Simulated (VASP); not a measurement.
A convergence study with VASP on Bi2Se3 (tetradymite): a few settings are varied, all else stays as given below, so the limit is that of these other settings. The cell's lengths are 1 % over those of the tabulated start and one atom is moved, so it is off equilibrium.

```
CELL_PARAMETERS angstrom
      9.71739    -2.09070     0.00000
      9.71739     2.09070     0.00000
      9.26758     0.00000     3.59315
ATOMIC_POSITIONS crystal
  Bi 0.40100 0.40100 0.40100
  Bi 0.59900 0.59900 0.59900
  Se 0.00000 0.00000 0.00000
  Se 0.21200 0.21200 0.21200
  Se 0.79112 0.79112 0.78800
```

These are PBE GGA, VASP's PBE PAW potentials (set 64) (plane waves; VASP 6.6.1) values and carry that method's errors. The last row used: 550 eV cut-off, 5×5×5 Γ-centred mesh, Gaussian smearing of 0.050 eV, potentials Bi_d Se.

```json
[
 {"setting": "ALGO = Normal, EDIFF = 1E-2", "E (eV/atom)": "-4.0388", "pressure (GPa)": "0.84", "largest force (eV/Å)": "0.292", "electronic steps": "9"},
 {"setting": "ALGO = Normal, EDIFF = 1E-3", "E (eV/atom)": "-4.0388", "pressure (GPa)": "0.48", "largest force (eV/Å)": "0.301", "electronic steps": "10"},
 {"setting": "ALGO = Normal, EDIFF = 1E-4", "E (eV/atom)": "-4.0389", "pressure (GPa)": "0.45", "largest force (eV/Å)": "0.299", "electronic steps": "12"},
 {"setting": "ALGO = Normal, EDIFF = 1E-5", "E (eV/atom)": "-4.0389", "pressure (GPa)": "0.39", "largest force (eV/Å)": "0.302", "electronic steps": "13"},
 {"setting": "ALGO = Normal, EDIFF = 1E-6", "E (eV/atom)": "-4.0389", "pressure (GPa)": "0.40", "largest force (eV/Å)": "0.301", "electronic steps": "14"},
 {"setting": "ALGO = Normal, EDIFF = 1E-7", "E (eV/atom)": "-4.0389", "pressure (GPa)": "0.39", "largest force (eV/Å)": "0.301", "electronic steps": "16"},
 {"setting": "ALGO = Normal, EDIFF = 1E-8", "E (eV/atom)": "-4.0389", "pressure (GPa)": "0.39", "largest force (eV/Å)": "0.301", "electronic steps": "18"},
 {"setting": "ALGO = Normal, EDIFF = 1E-9", "E (eV/atom)": "-4.0389", "pressure (GPa)": "0.39", "largest force (eV/Å)": "0.301", "electronic steps": "22"},
 {"setting": "ALGO = Fast, EDIFF = 1E-2", "E (eV/atom)": "-4.0387", "pressure (GPa)": "0.97", "largest force (eV/Å)": "0.322", "electronic steps": "9"},
 {"setting": "ALGO = Fast, EDIFF = 1E-3", "E (eV/atom)": "-4.0388", "pressure (GPa)": "0.44", "largest force (eV/Å)": "0.303", "electronic steps": "10"},
 {"setting": "ALGO = Fast, EDIFF = 1E-4", "E (eV/atom)": "-4.0389", "pressure (GPa)": "0.43", "largest force (eV/Å)": "0.300", "electronic steps": "12"},
 {"setting": "ALGO = Fast, EDIFF = 1E-5", "E (eV/atom)": "-4.0389", "pressure (GPa)": "0.38", "largest force (eV/Å)": "0.301", "electronic steps": "13"},
 {"setting": "ALGO = Fast, EDIFF = 1E-6", "E (eV/atom)": "-4.0389", "pressure (GPa)": "0.39", "largest force (eV/Å)": "0.301", "electronic steps": "15"},
 {"setting": "ALGO = Fast, EDIFF = 1E-7", "E (eV/atom)": "-4.0389", "pressure (GPa)": "0.39", "largest force (eV/Å)": "0.301", "electronic steps": "17"},
 {"setting": "ALGO = Fast, EDIFF = 1E-8", "E (eV/atom)": "-4.0389", "pressure (GPa)": "0.39", "largest force (eV/Å)": "0.301", "electronic steps": "20"},
 {"setting": "ALGO = Fast, EDIFF = 1E-9", "E (eV/atom)": "-4.0389", "pressure (GPa)": "0.39", "largest force (eV/Å)": "0.301", "electronic steps": "22"},
 {"setting": "ALGO = All, EDIFF = 1E-2", "E (eV/atom)": "-4.0384", "pressure (GPa)": "0.83", "largest force (eV/Å)": "0.385", "electronic steps": "11"},
 {"setting": "ALGO = All, EDIFF = 1E-3", "E (eV/atom)": "-4.0388", "pressure (GPa)": "0.27", "largest force (eV/Å)": "0.311", "electronic steps": "13"},
 {"setting": "ALGO = All, EDIFF = 1E-4", "E (eV/atom)": "-4.0389", "pressure (GPa)": "0.45", "largest force (eV/Å)": "0.316", "electronic steps": "15"},
 {"setting": "ALGO = All, EDIFF = 1E-5", "E (eV/atom)": "-4.0389", "pressure (GPa)": "0.37", "largest force (eV/Å)": "0.295", "electronic steps": "17"},
 {"setting": "ALGO = All, EDIFF = 1E-6", "E (eV/atom)": "-4.0389", "pressure (GPa)": "0.39", "largest force (eV/Å)": "0.300", "electronic steps": "20"},
 {"setting": "ALGO = All, EDIFF = 1E-7", "E (eV/atom)": "-4.0389", "pressure (GPa)": "0.39", "largest force (eV/Å)": "0.301", "electronic steps": "24"},
 {"setting": "ALGO = All, EDIFF = 1E-8", "E (eV/atom)": "-4.0389", "pressure (GPa)": "0.40", "largest force (eV/Å)": "0.302", "electronic steps": "28"},
 {"setting": "ALGO = All, EDIFF = 1E-9", "E (eV/atom)": "-4.0389", "pressure (GPa)": "0.40", "largest force (eV/Å)": "0.302", "electronic steps": "28"}
]
```

Left out are rungs that failed or repeat a setting and relaxations that didn't move; long series are thinned to 24 rows.

The compound is Bi2Se3 in the tetradymite structure. The cell was not relaxed at this level, it is distorted from the ideal structure.
